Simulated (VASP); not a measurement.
OSZICAR of a VASP run on BeGa₃₁As₃₂:

File OSZICAR:
```
       N       E                     dE             d eps       ncg     rms          rms(c)
DAV:   1     0.155006630155E+04    0.15501E+04   -0.93411E+04   324   0.112E+03
DAV:   2    -0.640799259213E+02   -0.16141E+04   -0.15281E+04   416   0.201E+02
DAV:   3    -0.252302506900E+03   -0.18822E+03   -0.18345E+03   392   0.722E+01
DAV:   4    -0.258367771093E+03   -0.60653E+01   -0.60135E+01   368   0.136E+01
DAV:   5    -0.258516573297E+03   -0.14880E+00   -0.14779E+00   392   0.217E+00    0.210E+01
RMM:   6    -0.252464578062E+03    0.60520E+01   -0.86687E+00   324   0.406E+00    0.123E+01
RMM:   7    -0.251703059470E+03    0.76152E+00   -0.12542E+01   324   0.476E+00    0.291E+00
RMM:   8    -0.251614402785E+03    0.88657E-01   -0.21709E+00   324   0.254E+00    0.105E+00
RMM:   9    -0.251552383508E+03    0.62019E-01   -0.25615E-01   328   0.845E-01    0.253E-01
RMM:  10    -0.251563592938E+03   -0.11209E-01   -0.74308E-02   328   0.387E-01    0.343E-01
RMM:  11    -0.251558557193E+03    0.50357E-02   -0.28439E-02   324   0.281E-01    0.741E-02
RMM:  12    -0.251559240328E+03   -0.68314E-03   -0.52377E-03   334   0.116E-01    0.998E-02
RMM:  13    -0.251558816477E+03    0.42385E-03   -0.81035E-04   327   0.561E-02    0.326E-02
RMM:  14    -0.251558808316E+03    0.81612E-05   -0.52532E-04   328   0.310E-02    0.680E-03
RMM:  15    -0.251558809400E+03   -0.10848E-05   -0.63108E-05   277   0.151E-02
   1 F= -.25155881E+03 E0= -.25155881E+03  d E =-.251559E+03
       N       E                     dE             d eps       ncg     rms          rms(c)
DAV:   1    -0.251720208817E+03   -0.16140E+00   -0.40089E+00   360   0.320E+00    0.669E-01
RMM:   2    -0.251737422486E+03   -0.17214E-01   -0.24518E-01   324   0.758E-01    0.212E-01
RMM:   3    -0.251740709551E+03   -0.32871E-02   -0.42053E-02   333   0.311E-01    0.148E-01
RMM:   4    -0.251740881741E+03   -0.17219E-03   -0.61744E-03   330   0.123E-01    0.674E-02
RMM:   5    -0.251740981549E+03   -0.99807E-04   -0.14007E-03   338   0.579E-02    0.235E-02
RMM:   6    -0.251740996052E+03   -0.14503E-04   -0.27595E-04   318   0.257E-02    0.104E-02
RMM:   7    -0.251741001827E+03   -0.57757E-05   -0.58683E-05   244   0.121E-02
   2 F= -.25174100E+03 E0= -.25174100E+03  d E =-.182192E+00
       N       E                     dE             d eps       ncg     rms          rms(c)
DAV:   1    -0.251809427805E+03   -0.68432E-01   -0.98376E+00   336   0.506E+00    0.114E+00
RMM:   2    -0.251852195327E+03   -0.42768E-01   -0.61512E-01   324   0.123E+00    0.338E-01
RMM:   3    -0.251860742230E+03   -0.85469E-02   -0.10753E-01   336   0.502E-01    0.265E-01
RMM:   4    -0.251861028738E+03   -0.28651E-03   -0.13542E-02   331   0.189E-01    0.118E-01
RMM:   5    -0.251861250431E+03   -0.22169E-03   -0.33791E-03   328   0.943E-02    0.350E-02
RMM:   6    -0.251861298728E+03   -0.48297E-04   -0.93335E-04   343   0.444E-02    0.177E-02
RMM:   7    -0.251861314127E+03   -0.15399E-04   -0.15644E-04   304   0.193E-02    0.909E-03
RMM:   8    -0.251861312345E+03    0.17814E-05   -0.38906E-05   234   0.922E-03
   3 F= -.25186131E+03 E0= -.25186131E+03  d E =-.302503E+00
       N       E                     dE             d eps       ncg     rms          rms(c)
DAV:   1    -0.251916551577E+03   -0.55237E-01   -0.42620E+00   348   0.356E+00    0.718E-01
RMM:   2    -0.251936987980E+03   -0.20436E-01   -0.27471E-01   324   0.881E-01    0.224E-01
RMM:   3    -0.251940347655E+03   -0.33597E-02   -0.42916E-02   333   0.354E-01    0.149E-01
RMM:   4    -0.251940444746E+03   -0.97091E-04   -0.64965E-03   326   0.140E-01    0.678E-02
RMM:   5    -0.251940560487E+03   -0.11574E-03   -0.14863E-03   336   0.662E-02    0.289E-02
RMM:   6    -0.251940575620E+03   -0.15133E-04   -0.26217E-04   327   0.283E-02    0.119E-02
RMM:   7    -0.251940580509E+03   -0.48891E-05   -0.59664E-05   246   0.138E-02
   4 F= -.25194058E+03 E0= -.25194058E+03  d E =-.792682E-01
       N       E                     dE             d eps       ncg     rms          rms(c)
DAV:   1    -0.251944101695E+03   -0.35261E-02   -0.57390E-01   360   0.131E+00    0.254E-01
RMM:   2    -0.251946875534E+03   -0.27738E-02   -0.37046E-02   324   0.325E-01    0.830E-02
RMM:   3    -0.251947315166E+03   -0.43963E-03   -0.57405E-03   330   0.130E-01    0.500E-02
RMM:   4    -0.251947336216E+03   -0.21049E-04   -0.91478E-04   326   0.528E-02    0.233E-02
RMM:   5    -0.251947351490E+03   -0.15274E-04   -0.19873E-04   322   0.245E-02    0.113E-02
RMM:   6    -0.251947353127E+03   -0.16376E-05   -0.32428E-05   226   0.104E-02
   5 F= -.25194735E+03 E0= -.25194735E+03  d E =-.860408E-01
       N       E                     dE             d eps       ncg     rms          rms(c)
DAV:   1    -0.251958578580E+03   -0.11227E-01   -0.34911E-01   328   0.111E+00    0.225E-01
RMM:   2    -0.251960276591E+03   -0.16980E-02   -0.24489E-02   325   0.285E-01    0.802E-02
RMM:   3    -0.251960599944E+03   -0.32335E-03   -0.42275E-03   343   0.115E-01    0.485E-02
RMM:   4    -0.251960589238E+03    0.10705E-04   -0.47034E-04   324   0.428E-02    0.227E-02
RMM:   5    -0.251960598626E+03   -0.93873E-05   -0.15258E-04   326   0.228E-02    0.877E-03
RMM:   6    -0.251960598960E+03   -0.33390E-06   -0.39885E-05   239   0.105E-02
   6 F= -.25196060E+03 E0= -.25196060E+03  d E =-.132458E-01
       N       E                     dE             d eps       ncg     rms          rms(c)
DAV:   1    -0.251961715331E+03   -0.11167E-02   -0.67489E-02   360   0.489E-01    0.998E-02
RMM:   2    -0.251962061521E+03   -0.34619E-03   -0.48091E-03   325   0.126E-01    0.354E-02
RMM:   3    -0.251962125981E+03   -0.64460E-04   -0.82172E-04   347   0.510E-02    0.216E-02
RMM:   4    -0.251962123573E+03    0.24080E-05   -0.90788E-05   310   0.189E-02
   7 F= -.25196212E+03 E0= -.25196212E+03  d E =-.147704E-01
       N       E                     dE             d eps       ncg     rms          rms(c)
DAV:   1    -0.251963564471E+03   -0.14385E-02   -0.11552E-01   340   0.630E-01    0.118E-01
RMM:   2    -0.251964189973E+03   -0.62550E-03   -0.76433E-03   324   0.158E-01    0.380E-02
RMM:   3    -0.251964305533E+03   -0.11556E-03   -0.12207E-03   338   0.642E-02    0.246E-02
RMM:   4    -0.251964303386E+03    0.21471E-05   -0.16090E-04   324   0.249E-02    0.102E-02
RMM:   5    -0.251964306392E+03   -0.30064E-05   -0.41959E-05   247   0.121E-02
   8 F= -.25196431E+03 E0= -.25196431E+03  d E =-.218282E-02
       N       E                     dE             d eps       ncg     rms          rms(c)
DAV:   1    -0.251964355107E+03   -0.51721E-04   -0.53909E-03   384   0.137E-01    0.263E-02
RMM:   2    -0.251964388442E+03   -0.33336E-04   -0.39085E-04   323   0.360E-02    0.877E-03
RMM:   3    -0.251964394317E+03   -0.58749E-05   -0.61197E-05   247   0.148E-02    0.581E-03
RMM:   4    -0.251964394355E+03   -0.37828E-07   -0.86372E-06   188   0.572E-03
   9 F= -.25196439E+03 E0= -.25196439E+03  d E =-.227078E-02
       N       E                     dE             d eps       ncg     rms          rms(c)
DAV:   1    -0.251964760317E+03   -0.36600E-03   -0.19035E-02   324   0.251E-01    0.495E-02
RMM:   2    -0.251964857737E+03   -0.97420E-04   -0.13066E-03   324   0.643E-02    0.174E-02
RMM:   3    -0.251964874544E+03   -0.16807E-04   -0.21346E-04   333   0.259E-02    0.105E-02
RMM:   4    -0.251964874308E+03    0.23613E-06   -0.28353E-05   225   0.100E-02
  10 F= -.25196487E+03 E0= -.25196487E+03  d E =-.479953E-03
```

Task: Which electronic solver shows in the log?

Result: It is blocked Davidson (ALGO = Normal, or the opening steps of other solvers) and then RMM-DIIS (ALGO = Fast or VeryFast). The INCAR had ALGO = Fast.

Task: Can the final energy be trusted as converged?

Result: The calculation finished and met its thresholds. It stopped with EDIFF = 1E-5, NELM = 100, NSW = 60 and EDIFFG = -0.03 after 10 ionic steps (PBE GGA, plane waves, VASP's PBE PAW potentials (set 64)). The cell is charged, with a uniform compensating background. The supercell is sampled at Γ alone, which is coarse: total energies, pressure and levels can be off, energies of defects by several tenths of an eV.

The cell is a supercell with a defect, built from GaAs (zinc blende): Be_Ga, charge -3. Be on a Ga site is a single acceptor, full at charge -1, so the two further electrons sit in the conduction band of GaAs and this is no true charge state of the defect. The run is not spin-polarised, so no state with unpaired spins was tried.
